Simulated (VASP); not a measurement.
All values below come from r2SCAN meta-GGA, VASP's PBE PAW potentials (set 64) (plane waves; VASP 6.6.1).

Gaps are without spin-orbit coupling.

Task: Order these relaxed crystals by band gap, smallest first: LiBr, Fm-3m (225); ZnTe, F-43m (216); ZrO2, P4_2/nmc (137); BaSnO3, Pm-3m (221).

Result: BaSnO3, Pm-3m (221) (1.43 eV), ZnTe, F-43m (216) (1.81 eV), ZrO2, P4_2/nmc (137) (4.58 eV), LiBr, Fm-3m (225) (5.99 eV)
